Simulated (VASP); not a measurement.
# AgTe4Au: structure and properties in VASP, part 4 of 8

Wanted: the relaxed cell of AgTe4Au and its properties. The start is a cell from a database of measured crystal structures.

VASP 6.6.1; PBEsol; plane waves and PAW (Ag, Te, Au).

So far. Step 3 (Second relaxation): It ends with a largest force of 0.006 eV/Å and a pressure of 0.03 GPa. The volume moved by only 0.11 %, so the volume is settled. Step 4 (Single point with fields (PBEsol)): In this run the pressure is 0.03 GPa, small enough to go on.

**5. Band structure (PBEsol)**

The mesh alone shows little of the dispersion and can miss band extrema, so KPOINTS_OPT adds a path through the symmetry points after the self-consistent cycle.

Input file INCAR:

```
SYSTEM = AgTe4Au
PREC = Accurate
ENCUT = 400
EDIFF = 1E-06
NELM = 100
ISMEAR = 0
SIGMA = 0.05
LREAL = .FALSE.
ALGO = Normal
GGA = PS
NBANDS = 74
LASPH = .TRUE.
LORBIT = 11
LWAVE = .FALSE.
LCHARG = .FALSE.
KPAR = 4
NCORE = 2
```

Input file POSCAR:

```
AgTe4Au
1.0
    8.8421000071      0.0000000000     -0.0241314912
    0.0000000000      4.3069761127      0.0000000000
   -5.7654908341      0.0000000000      8.3823641036
Ag Te Au
2 8 2
Direct
    0.5000000000      0.5073661296      0.2500000000
    0.5000000000      0.4926338704      0.7500000000
    0.6944974709      0.0178949100      0.7014210074
    0.3055025291      0.0178949100      0.7985789926
    0.3055025291      0.9821050900      0.2985789926
    0.6944974709      0.9821050900      0.2014210074
    0.1871792415      0.4316535212      0.9494098943
    0.8128207585      0.4316535212      0.5505901057
    0.8128207585      0.5683464788      0.0505901057
    0.1871792415      0.5683464788      0.4494098943
    0.0000000000      0.0000000000      0.0000000000
    0.0000000000      0.0000000000      0.5000000000
```

Input file KPOINTS:

```
Automatic mesh
0
Gamma
3 5 3
0 0 0
```

Input file KPOINTS_OPT:

```
Line mode
12
Line-mode
Reciprocal
  0.00000000   0.00000000   0.00000000 GAMMA
  0.00000000   0.00000000  -0.50000000 Y

  0.00000000   0.00000000  -0.50000000 Y
 -0.37374011   0.00000000  -0.25533764 H

 -0.37374011   0.00000000  -0.25533764 H
 -0.50000000   0.00000000   0.00000000 C

 -0.50000000   0.00000000   0.00000000 C
 -0.50000000  -0.50000000   0.00000000 E

 -0.50000000  -0.50000000   0.00000000 E
 -0.62625989  -0.50000000   0.25533764 M1

 -0.62625989  -0.50000000   0.25533764 M1
 -0.50000000  -0.50000000   0.50000000 A

 -0.50000000  -0.50000000   0.50000000 A
 -0.50000000   0.00000000   0.50000000 X

 -0.50000000   0.00000000   0.50000000 X
 -0.62625989   0.00000000   0.25533764 H1

 -0.37374011  -0.50000000  -0.25533764 M
  0.00000000  -0.50000000  -0.50000000 D

  0.00000000  -0.50000000  -0.50000000 D
  0.00000000  -0.50000000   0.00000000 Z

  0.00000000   0.00000000  -0.50000000 Y
  0.00000000  -0.50000000  -0.50000000 D
```

Potentials, in the order of the species: Ag, Te and Au (PBE family, release 64).

Started as:

```
> mpirun -np 8 vasp_std
```

The log of the run:

```text
[... set-up lines as in an earlier step ...]
 entering main loop
       N       E                     dE             d eps       ncg     rms          rms(c)
DAV:   1     0.410969155012E+03    0.41097E+03   -0.32236E+04  2220   0.867E+02
DAV:   2    -0.212298380923E+02   -0.43220E+03   -0.40965E+03  2588   0.192E+02
DAV:   3    -0.455460995819E+02   -0.24316E+02   -0.23911E+02  2624   0.433E+01
DAV:   4    -0.459417334607E+02   -0.39563E+00   -0.39518E+00  2552   0.595E+00
DAV:   5    -0.459525385302E+02   -0.10805E-01   -0.10805E-01  2584   0.971E-01    0.250E+01
DAV:   6    -0.437554724223E+02    0.21971E+01   -0.10159E+01  2344   0.194E+01    0.197E+01
DAV:   7    -0.435635564028E+02    0.19192E+00   -0.12892E+00  2328   0.601E+00    0.802E+00
DAV:   8    -0.435390229315E+02    0.24533E-01   -0.16200E-01  2454   0.138E+00    0.201E+00
DAV:   9    -0.435275732987E+02    0.11450E-01   -0.39630E-02  2432   0.118E+00    0.443E-01
DAV:  10    -0.435277571062E+02   -0.18381E-03   -0.38693E-03  2606   0.217E-01    0.171E-01
DAV:  11    -0.435277581350E+02   -0.10288E-05   -0.22546E-04  2496   0.651E-02    0.580E-02
DAV:  12    -0.435277545964E+02    0.35385E-05   -0.35415E-05  2518   0.254E-02    0.266E-02
DAV:  13    -0.435277541126E+02    0.48385E-06   -0.27067E-06  2264   0.899E-03
   1 F= -.43527754E+02 E0= -.43524760E+02  d E =-.598767E-02
 Start KPOINTS_OPT (optional k-point list driver)
k-point batch [1-15\132]
       N       E                     dE             ncg
DAV:   1     0.975617080995E+04    0.33117E+04     2220
DAV:   2     0.317150892240E+04   -0.65847E+04     2588
DAV:   3     0.279366347223E+04   -0.37785E+03     2600
DAV:   4     0.278712551467E+04   -0.65380E+01     2608
DAV:   5     0.278697288789E+04   -0.15263E+00     2576
DAV:   6     0.278696717931E+04   -0.57086E-02     2616
DAV:   7     0.278696711490E+04   -0.64414E-04     2592
DAV:   8     0.278696711328E+04   -0.16200E-05     1920
DAV:   9     0.278696711307E+04   -0.20703E-06     1560
[...]
k-point batch [121-132\132]
       N       E                     dE             ncg
DAV:   1     0.143040218605E+05   -0.92547E+04     1784
DAV:   2     0.907073544718E+04   -0.52333E+04     2096
DAV:   3     0.878760330761E+04   -0.28313E+03     2080
DAV:   4     0.878288565510E+04   -0.47177E+01     2032
DAV:   5     0.878275636619E+04   -0.12929E+00     2036
DAV:   6     0.878275115956E+04   -0.52066E-02     2096
DAV:   7     0.878275098764E+04   -0.17192E-03     2048
DAV:   8     0.878275098070E+04   -0.69405E-05     1536
DAV:   9     0.878275098017E+04   -0.53205E-06     1248
```

Wall time 3.7 min (8 MPI ranks of Intel Xeon 6975P-C (Granite Rapids), shared host); peak memory 3.1 GiB.

From OUTCAR (step 5):

```text
   k-points           NKPTS =     15   k-points in BZ     NKDIM =     15   number of bands    NBANDS=     74

   NELECT =      92.0000    total number of electrons

 E-fermi :   7.1495

 k-point     1 :       0.0000    0.0000    0.0000
  band No.  band energies     occupation
    ...
     42       6.0805      2.00000
     43       6.3058      2.00000
     44       6.4711      2.00000
     45       6.6034      2.00000
     46       6.6055      2.00000
     47       7.3308      0.00000
     48       7.3865      0.00000
     49       7.5684      0.00000
     50       8.0067      0.00000
     51       8.5997      0.00000
    ...

  Total        0.0825704      0.0505718      0.0955283      0.0000000      0.0000000     -0.0041590
  in kB        0.4151992      0.2542966      0.4803573      0.0000000      0.0000000     -0.0209134
  external PRESSURE =       0.3832844 kB  Pullay stress =       0.0000000 kB

 POSITION                                       TOTAL-FORCE (eV/Angst)
 -----------------------------------------------------------------------------------
      2.97968      2.18521      2.08353         0.000000     -0.002460     -0.000000
      0.09693      2.12176      6.27471         0.000000      0.002460     -0.000000
      2.09678      0.07707      5.86281        -0.005909      0.001240     -0.000275
     -1.90292      0.07707      6.68661         0.005909      0.001240      0.000275
      0.97983      4.22990      2.49543         0.005909     -0.001240      0.000275
      4.97953      4.22990      1.67162        -0.005909     -0.001240     -0.000275
     -3.81876      1.85912      7.95378        -0.002624      0.005654      0.000048
      4.01262      1.85912      4.59563         0.002624      0.005654     -0.000048
      6.89537      2.44785      0.40445         0.002624     -0.005654     -0.000048
     -0.93601      2.44785      3.76260        -0.002624     -0.005654      0.000048
      0.00000      0.00000      0.00000         0.000000      0.000000     -0.000000
     -2.88275      0.00000      4.19118         0.000000      0.000000     -0.000000
 -----------------------------------------------------------------------------------
    total drift:                               -0.000000      0.000000      0.000000

  FREE ENERGIE OF THE ION-ELECTRON SYSTEM (eV)
  ---------------------------------------------------
  free  energy   TOTEN  =       -43.5277541126 eV

  energy  without entropy=      -43.5217664463  energy(sigma->0) =      -43.52476028

[... 10 parts as in an earlier step ...]

[... 6 further parts left out ...]
```

Spin-orbit coupling is off here; with elements this heavy it splits and shifts levels by tenths of an eV or more.

Numbers from this step:

```
bands    : 74
pressure : 0.03833 GPa
```

The electronic bands at the labelled points (eV, zero at the Fermi level; # counts the bands kept):

```
          point    #35    #36    #37    #38    #39    #40   #41   #42
              Γ  -0.84  -0.68  -0.55  -0.54   0.18   0.24  0.42  0.86
0.45 of the way  -0.77  -0.69  -0.53  -0.35   0.38   0.60  0.92  1.05
              Y  -0.54  -0.54  -0.06  -0.06   0.63   0.63  1.24  1.24
0.45 of the way  -0.71  -0.51  -0.21  -0.13   0.59   0.87  1.17  1.23
              H  -1.04  -0.83  -0.56  -0.20   0.68   0.90  1.14  1.22
0.55 of the way  -1.15  -0.93  -0.82  -0.26   0.92   0.98  1.23  1.34
              C  -1.16  -0.95  -0.95  -0.29   0.99   1.00  1.27  1.46
0.45 of the way  -0.84  -0.50  -0.22   0.29   0.79   0.79  0.94  1.07
              E  -2.19  -2.16  -1.60  -1.09   1.45   1.48  1.66  1.90
0.45 of the way  -2.30  -2.23  -1.31  -0.88   1.30   1.41  1.54  1.69
             M1  -2.21  -1.88  -0.71  -0.37   0.83   1.08  1.26  1.45
0.45 of the way  -1.59  -1.51  -0.44  -0.34   0.50   0.61  0.98  1.17
              A  -1.10  -1.10  -0.39  -0.39   0.09   0.09  0.75  0.75
0.55 of the way  -0.82  -0.82  -0.66  -0.66   0.10   0.10  0.86  0.86
              X  -1.25  -1.25  -0.47  -0.47   0.65   0.65  1.05  1.05
0.45 of the way  -1.26  -0.54  -0.52  -0.34   0.41   0.49  1.01  1.20
             H1  -1.04  -0.83  -0.56  -0.20   0.68   0.90  1.14  1.22
      jump to M  -2.21  -1.88  -0.71  -0.37   0.83   1.08  1.26  1.45
0.45 of the way  -1.62  -1.15  -0.25  -0.12   0.58   0.62  0.91  1.05
              D  -0.88  -0.88  -0.30  -0.30   0.03   0.03  1.35  1.35
0.45 of the way  -1.18  -0.68  -0.55  -0.13   0.02   0.13  0.58  0.62
              Z  -1.03  -0.82  -0.69  -0.62  -0.35  -0.02  0.03  0.40
      jump to Y  -0.54  -0.54  -0.06  -0.06   0.63   0.63  1.24  1.24
0.45 of the way  -1.50  -1.50  -0.68  -0.68   1.14   1.14  1.59  1.59
              D  -0.88  -0.88  -0.30  -0.30   0.03   0.03  1.35  1.35
```

Of the projections kept (Ag, Te, Au), the largest for each band there; the rest of the weight can lie on other orbitals:

```
point      #35      #36      #37      #38      #39      #40      #41      #42
    Γ  Te 0.63  Te 0.73  Te 0.73  Te 0.78  Te 0.68  Te 0.64  Te 0.68  Te 0.89
    Y  Te 0.76  Te 0.76  Te 0.74  Te 0.74  Te 0.67  Te 0.67  Te 0.87  Te 0.87
    H  Te 0.86  Te 0.68  Te 0.72  Te 0.69  Te 0.69  Te 0.69  Te 0.82  Te 0.78
    C  Te 0.89  Te 0.75  Te 0.68  Te 0.59  Te 0.69  Te 0.67  Te 0.88  Te 0.82
    E  Te 0.76  Te 0.83  Te 0.48  Te 0.54  Te 0.74  Te 0.87  Te 0.71  Te 0.85
   M1  Te 0.73  Te 0.63  Te 0.66  Te 0.68  Te 0.82  Te 0.78  Te 0.74  Te 0.76
```

There is no gap at this level.

**6. Total and projected DOS (PBEsol)**

Here the states are counted by energy and projected on the atoms. The mesh is finer than in the run before.

Changes to INCAR since step 5:

```diff
@@ -5,3 +5,3 @@
 NELM = 100
-ISMEAR = 0
+ISMEAR = -5
 SIGMA = 0.05
@@ -15,3 +15,3 @@
 LCHARG = .FALSE.
-KPAR = 4
-NCORE = 2
+KPAR = 8
+NEDOS = 2001
```

POSCAR is that of step 5.

Input file KPOINTS:

```
Automatic mesh
0
Gamma
5 8 4
0 0 0
```

Started as:

```
> mpirun -np 8 vasp_std
```

The log of the run:

```text
[banner, memory and clock lines left out]
running    8 mpi-ranks, on    1 nodes
 distrk:  each k-point on    1 cores,    8 groups
 distr:  one band on    1 cores,    1 groups

 POSCAR found type information on POSCAR AgTeAu
 POSCAR found :  3 types and      12 ions
|                                                                             |
|           W    W    AA    RRRRR   N    N  II  N    N   GGGG   !!!           |
|           W    W   A  A   R    R  NN   N  II  NN   N  G    G  !!!           |
|           W    W  A    A  R    R  N N  N  II  N N  N  G       !!!           |
|           W WW W  AAAAAA  RRRRR   N  N N  II  N  N N  G  GGG   !            |
|           WW  WW  A    A  R   R   N   NN  II  N   NN  G    G                |
|           W    W  A    A  R    R  N    N  II  N    N   GGGG   !!!           |
|                                                                             |
|     For optimal performance we recommend to set                             |
|       NCORE = 2 up to number-of-cores-per-socket                            |
|     NCORE specifies how many cores store one orbital (NPAR=cpu/NCORE).      |
|     This setting can greatly improve the performance of VASP for DFT.       |
|     The default, NCORE=1 might be grossly inefficient on modern             |
|     multi-core architectures or massively parallel machines. Do your        |
|     Unfortunately you need to use the default for GW and RPA                |
|     calculations (for HF NCORE is supported but not extensively tested      |
|     yet).                                                                   |
|                                                                             |

 [... a notice as in an earlier step ...]

 LDA part: xc-table for (Slater+PW92), standard interpolation
 POSCAR, INCAR and KPOINTS ok, starting setup
 FFT: planning ... GRIDC
 FFT: planning ... GRID_SOFT
 FFT: planning ... GRID
 WAVECAR not read
 entering main loop
       N       E                     dE             d eps       ncg     rms          rms(c)
DAV:   1     0.411930924238E+03    0.41193E+03   -0.32219E+04  8140   0.867E+02
DAV:   2    -0.209661127016E+02   -0.43290E+03   -0.40919E+03  9484   0.192E+02
DAV:   3    -0.455243018858E+02   -0.24558E+02   -0.24162E+02  9544   0.433E+01
DAV:   4    -0.459196933942E+02   -0.39539E+00   -0.39510E+00  9424   0.596E+00
DAV:   5    -0.459301339197E+02   -0.10441E-01   -0.10441E-01  9400   0.956E-01    0.249E+01
DAV:   6    -0.437284058747E+02    0.22017E+01   -0.10192E+01  8648   0.194E+01    0.195E+01
DAV:   7    -0.435329360929E+02    0.19547E+00   -0.12964E+00  8634   0.600E+00    0.793E+00
DAV:   8    -0.435074371717E+02    0.25499E-01   -0.16063E-01  9142   0.136E+00    0.200E+00
DAV:   9    -0.434970376092E+02    0.10400E-01   -0.38753E-02  8918   0.117E+00    0.435E-01
DAV:  10    -0.434971414604E+02   -0.10385E-03   -0.38542E-03  9650   0.217E-01    0.169E-01
DAV:  11    -0.434971513959E+02   -0.99355E-05   -0.22391E-04  9046   0.646E-02    0.575E-02
DAV:  12    -0.434971500040E+02    0.13919E-05   -0.33361E-05  9416   0.243E-02    0.260E-02
DAV:  13    -0.434971532955E+02   -0.32914E-05   -0.25216E-06  7742   0.839E-03    0.194E-02
DAV:  14    -0.434971502585E+02    0.30369E-05   -0.63017E-07  4808   0.352E-03    0.596E-03
DAV:  15    -0.434971475809E+02    0.26777E-05   -0.43619E-07  4594   0.321E-03    0.714E-04
DAV:  16    -0.434971479102E+02   -0.32928E-06   -0.48740E-08  4478   0.844E-04
   1 F= -.43497148E+02 E0= -.43497148E+02  d E =0.000000E+00
|                                                                             |
|           W    W    AA    RRRRR   N    N  II  N    N   GGGG   !!!           |
|           W    W   A  A   R    R  NN   N  II  NN   N  G    G  !!!           |
|           W    W  A    A  R    R  N N  N  II  N N  N  G       !!!           |
|           W WW W  AAAAAA  RRRRR   N  N N  II  N  N N  G  GGG   !            |
|           WW  WW  A    A  R   R   N   NN  II  N   NN  G    G                |
|           W    W  A    A  R    R  N    N  II  N    N   GGGG   !!!           |
|                                                                             |
|     Tetrahedron method does not include variations of the Fermi             |
|     occupations, so forces and stress will be inaccurate. We suggest        |
|     using a different smearing scheme ISMEAR = 1 or 2 for metals in         |
|     relaxations.                                                            |
|                                                                             |
```

Wall time 2.5 min (8 MPI ranks); peak memory 6.5 GiB; 16 min of CPU time.

From OUTCAR (step 6):

```text
   k-points           NKPTS =     55   k-points in BZ     NKDIM =     55   number of bands    NBANDS=     74

   NELECT =      92.0000    total number of electrons

 E-fermi :   7.1551

 k-point     1 :       0.0000    0.0000    0.0000
  band No.  band energies     occupation
    ...
     42       6.0827      2.00000
     43       6.3097      2.00000
     44       6.4734      2.00000
     45       6.6066      2.00000
     46       6.6086      2.00000
     47       7.3306      0.00000
     48       7.3821      0.00000
     49       7.5723      0.00000
     50       8.0071      0.00000
     51       8.6011      0.00000
    ...

  Total       -0.0695550      0.4431102     -0.0505780      0.0000000      0.0000000      0.3958930
  in kB       -0.3497524      2.2281476     -0.2543276      0.0000000      0.0000000      1.9907192
  external PRESSURE =       0.5413558 kB  Pullay stress =       0.0000000 kB

 POSITION                                       TOTAL-FORCE (eV/Angst)
 -----------------------------------------------------------------------------------
      2.97968      2.18521      2.08353        -0.000000      0.020056      0.000000
      0.09693      2.12176      6.27471        -0.000000     -0.020056      0.000000
      2.09678      0.07707      5.86281         0.026184      0.041051      0.022685
     -1.90292      0.07707      6.68661        -0.026184      0.041051     -0.022685
      0.97983      4.22990      2.49543        -0.026184     -0.041051     -0.022685
      4.97953      4.22990      1.67162         0.026184     -0.041051      0.022685
     -3.81876      1.85912      7.95378         0.003819     -0.039250     -0.000886
      4.01262      1.85912      4.59563        -0.003819     -0.039250      0.000886
      6.89537      2.44785      0.40445        -0.003819      0.039250      0.000886
     -0.93601      2.44785      3.76260         0.003819      0.039250     -0.000886
      0.00000      0.00000      0.00000        -0.000000      0.000000      0.000000
     -2.88275      0.00000      4.19118        -0.000000      0.000000      0.000000
 -----------------------------------------------------------------------------------
    total drift:                               -0.000000      0.000000      0.000000

  FREE ENERGIE OF THE ION-ELECTRON SYSTEM (eV)
  ---------------------------------------------------
  free  energy   TOTEN  =       -43.4971479102 eV

  energy  without entropy=      -43.4971479102  energy(sigma->0) =      -43.49714791

[... 7 parts as in an earlier step ...]

[... 9 further parts left out ...]
```

With tetrahedra the forces and stress of a metal are not exact derivatives of the energy.

Numbers from this step:

| Item | Value |
| --- | --- |
| SCF cycles | 16 |
| irreducible k-points | 55 |
| free energy (TOTEN) | -43.50 eV |
| Fermi energy | 7.155 eV |
| pressure | 0.05414 GPa |
| DOS at the Fermi level | 1.036 states/eV/cell |

The density of states has structure finer than the step of the table below, so its rows give means over 0.5 eV, whole bins alone (the curve runs from -12.0 to 2.65 eV). Peaks (eV: height): total -10.91: 11.2, -5.03: 25.8, -4.58: 51.0, 1.30: 8.19; Te p -6.09: 3.18, -5.56: 3.63, -2.02: 3.44, 1.30: 3.73; Ag d -4.50: 27.1; Au d -5.86: 6.96, -5.48: 6.74, -5.11: 8.67, -4.58: 15.5; Te s -11.89: 3.96, -10.91: 7.23.

States under -12.0 eV and over 2.7 eV are left out. Table of density of states by energy, zero at the Fermi level; means over each step; values in states/eV/cell:

```
energy (eV)  total     Te p     Ag d     Au d    Te s     Au s    Ag s
      -11.5   2.13   0.0369   0.0134   0.0347    1.29   0.0609  0.0183
      -11.0   8.80    0.108   0.0904    0.181    5.62   0.0986  0.0487
      -10.5   5.24   0.0573   0.0747    0.171    3.47   0.0160  0.0131
      -10.0  0.661  0.00705  0.00861  0.00643   0.460  0.00228  8.3e-4
       -9.5      0        0        0        0       0        0       0
       -9.0      0        0        0        0       0        0       0
       -8.5      0        0        0        0       0        0       0
       -8.0      0        0        0        0       0        0       0
       -7.5      0        0        0        0       0        0       0
       -7.0      0        0        0        0       0        0       0
       -6.5   2.00    0.438    0.125    0.374  0.0275    0.176  0.0319
       -6.0   14.8     2.69     1.26     5.22   0.169    0.486   0.159
       -5.5   17.5     2.75     3.35     5.59   0.214    0.245  0.0994
       -5.0   19.0     1.69     6.50     6.45   0.228    0.135  0.0614
       -4.5   31.5     1.12     16.9     8.75   0.263    0.239  0.0942
       -4.0   11.2     1.35     3.53     2.78   0.190    0.338   0.264
       -3.5   8.78     1.99     1.46     1.52   0.188    0.135   0.274
       -3.0   8.62     2.57    0.873     1.03   0.188   0.0785   0.146
       -2.5   8.70     2.96    0.655    0.786   0.198   0.0731  0.0862
       -2.0   8.38     3.08    0.497    0.552   0.215   0.0804  0.0715
       -1.5   7.27     2.72    0.414    0.434   0.197   0.0604  0.0597
       -1.0   6.76     2.59    0.429    0.355   0.188   0.0595  0.0606
       -0.5   6.75     2.71    0.495    0.304   0.164   0.0503  0.0454
        0.0   2.63     1.01    0.152    0.188  0.0838   0.0160  0.0292
        0.5   5.75     2.24    0.215    0.526   0.161   0.0340  0.0464
        1.0   7.65     3.30    0.304    0.533   0.196   0.0509  0.0354
        1.5   6.51     3.08    0.241    0.376   0.127   0.0390  0.0292
        2.0   2.97     1.52   0.0956    0.188  0.0358   0.0126  0.0110
```

The finer mesh and the other smearing move the Fermi level by +0.01 eV from the 3×5×3 run, a small shift, which tests the Fermi level alone. Of the states within 0.3 eV of the Fermi level, the largest shares in the PAW spheres are Te p 39 %, Au d 7 % and Ag d 6 %. The rest lies in smaller channels or between the spheres.

(Part 4 of 8 ends here.)

[Lines on the potential files, build, host, timing and source positions are cut from VASP's logs without a mark.]

[Logs are printed without paths, hosts, clocks, repeated set-up lines and the standing remarks that a program may print on its own settings, such as how far it seeks lower states.]

[Hosts, paths, dates, database ids (printed as entryN), source tags and the programs' standing remarks are cut or masked in the printed files.]

[A measured line is paired with the nearest computed mode of its activity, which favours agreement.]

[In band tables of VASP the shares of atoms and orbitals are scaled to a sum of 1 inside the atoms' spheres.]
